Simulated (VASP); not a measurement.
Given:

```xyz
72
Lattice="-6.3442 11.1324 5.5878 9.5163 -16.6986 8.3816 6.3442 11.1324 -5.5878" Properties=species:S:1:pos:R:3 pbc="T T T"
Si     0.0000     0.0000     4.1908
Si     0.0000     0.0000     1.3969
Si     3.1721     5.5662     1.3969
Si     3.1721     5.5662    -1.3969
Si     3.1721    -5.5662     6.9847
Si     3.1721    -5.5662     4.1908
Si     6.3442     0.0000     4.1908
Si     6.3442     0.0000     1.3969
Si     6.3442   -11.1324     9.7786
Si     6.3442   -11.1324     6.9847
Si     9.5163    -5.5662     6.9847
Si     9.5163    -5.5662     4.1908
Si    -3.1721     5.5662     6.9847
Si    -3.1721     5.5662     4.1908
Si     0.0000    11.1324     4.1908
Si     0.0000    11.1324     1.3969
Si     0.0000     0.0000     9.7786
Si     0.0000     0.0000     6.9847
Si     3.1721     5.5662     6.9847
Si     3.1721     5.5662     4.1908
Si     3.1721    -5.5662    12.5724
Si     3.1721    -5.5662     9.7786
Si     6.3442     0.0000     9.7786
Si     6.3442     0.0000     6.9847
S      1.8941     4.2832     2.7939
S      1.2780     1.2830     0.0000
S      1.8941     6.8492     0.0000
S      1.2780    -1.2830     2.7939
S      5.0662     9.8494     0.0000
S      4.4501     6.8492    -2.7939
S      5.0662    12.4154    -2.7939
S      4.4501     4.2832     0.0000
S      5.0662    -1.2830     5.5878
S      4.4501    -4.2832     2.7939
S      5.0662     1.2830     2.7939
S      4.4501    -6.8492     5.5878
S      8.2383     4.2832     2.7939
S      7.6222     1.2830     0.0000
S      8.2383     6.8492     0.0000
S      7.6222    -1.2830     2.7939
S      8.2383    -6.8492     8.3816
S      7.6222    -9.8494     5.5877
S      8.2383    -4.2832     5.5878
S      7.6222   -12.4154     8.3816
S     11.4104    -1.2830     5.5877
S     10.7943    -4.2832     2.7939
S     11.4104     1.2830     2.7939
S     10.7943    -6.8492     5.5878
S     -1.2780     9.8494     5.5878
S     -1.8941     6.8492     2.7939
S     -1.2780    12.4154     2.7939
S     -1.8941     4.2832     5.5877
S      1.8941    15.4156     2.7939
S      1.2780    12.4154     0.0000
S      1.8941    17.9816     0.0000
S      1.2780     9.8494     2.7939
S      1.8941     4.2832     8.3816
S      1.2780     1.2830     5.5878
S      1.8941     6.8492     5.5877
S      1.2780    -1.2830     8.3816
S      5.0662     9.8494     5.5878
S      4.4501     6.8492     2.7939
S      5.0662    12.4154     2.7939
S      4.4501     4.2832     5.5878
S      5.0662    -1.2830    11.1755
S      4.4501    -4.2832     8.3816
S      5.0662     1.2830     8.3816
S      4.4501    -6.8492    11.1755
S      8.2383     4.2832     8.3816
S      7.6222     1.2830     5.5877
S      8.2383     6.8492     5.5878
S      7.6222    -1.2830     8.3816
```

Calculation: PBE GGA, VASP's PBE PAW potentials (set 64) (plane waves; VASP). Settings: PREC = Normal, LREAL = Auto, EDIFF = 1E-5, 400 eV cut-off, 1×1×1 Γ-centred mesh, Gaussian smearing of 0.050 eV, potentials Si S.

The supercell is sampled at Γ alone, which is coarse: total energies, pressure and levels can be off, energies of defects by several tenths of an eV.

**Question.** The ions are relaxed. Predict the relaxed structure.

**Answer.** 
```xyz
72
Lattice="-6.3442 11.1324 5.5878 9.5163 -16.6986 8.3816 6.3442 11.1324 -5.5878" Properties=species:S:1:pos:R:3 pbc="T T T"
Si     0.0002     0.0000     4.1914
Si     6.3440    11.1324    -4.1914
Si     3.1723     5.5662     1.3975
Si     3.1719     5.5662    -1.3975
Si     3.1723    -5.5662     6.9853
Si     9.5161     5.5662    -1.3975
Si     6.3444     0.0000     4.1914
Si     6.3440     0.0000     1.3963
Si     6.3444   -11.1324     9.7792
Si    12.6882     0.0000     1.3963
Si     9.5165    -5.5662     6.9853
Si     9.5161    -5.5662     4.1902
Si    -3.1719     5.5662     6.9853
Si     3.1719    16.6986    -1.3975
Si     0.0002    11.1324     4.1914
Si    -0.0002    11.1324     1.3963
Si     0.0002     0.0000     9.7792
Si     6.3440    11.1324     1.3963
Si     3.1723     5.5662     6.9853
Si     3.1719     5.5662     4.1902
Si     3.1723    -5.5662    12.5730
Si     9.5161     5.5662     4.1902
Si     6.3444     0.0000     9.7792
Si     6.3440     0.0000     6.9841
S      2.0203     4.4120     2.7935
S      1.1518     1.1542     0.0004
S      2.0202     6.7199    -0.0006
S      1.1519    -1.1537     2.7945
S      5.1924     9.9782    -0.0004
S      4.3239     6.7204    -2.7935
S      5.1923    12.2861    -2.7945
S      4.3240     4.4125     0.0006
S      5.1924    -1.1542     5.5874
S      4.3239    -4.4120     2.7942
S      5.1923     1.1537     2.7932
S      4.3240    -6.7199     5.5884
S      8.3645     4.4120     2.7935
S      7.4960     1.1542     0.0004
S      8.3644     6.7199    -0.0006
S      7.4961    -1.1537     2.7945
S      8.3645    -6.7204     8.3813
S      7.4960    -9.9782     5.5881
S      8.3644    -4.4125     5.5871
S      7.4961   -12.2861     8.3823
S     11.5366    -1.1542     5.5874
S     10.6681    -4.4120     2.7942
S     11.5365     1.1537     2.7933
S     10.6682    -6.7199     5.5884
S     -1.1518     9.9782     5.5874
S     -2.0203     6.7204     2.7942
S     -1.1519    12.2861     2.7933
S     -2.0202     4.4125     5.5884
S      2.0203    15.5444     2.7935
S      1.1518    12.2866     0.0004
S      2.0202    17.8523    -0.0006
S      1.1519     9.9787     2.7945
S      2.0203     4.4120     8.3813
S      1.1518     1.1542     5.5881
S      2.0202     6.7199     5.5871
S      1.1519    -1.1537     8.3823
S      5.1924     9.9782     5.5874
S      4.3239     6.7204     2.7942
S      5.1923    12.2861     2.7932
S      4.3240     4.4125     5.5884
S      5.1924    -1.1542    11.1751
S      4.3239    -4.4120     8.3820
S      5.1923     1.1537     8.3810
S      4.3240    -6.7199    11.1761
S      8.3645     4.4120     8.3813
S      7.4960     1.1542     5.5881
S      8.3644     6.7199     5.5871
S      7.4961    -1.1537     8.3823
```

**Question.** How much energy does the relaxation gain?

**Answer.** The energy (σ→0) changes by -183.3 meV/atom, in 9 ionic steps.

The cell is a supercell, built from a database entry that may be metastable or hypothetical.
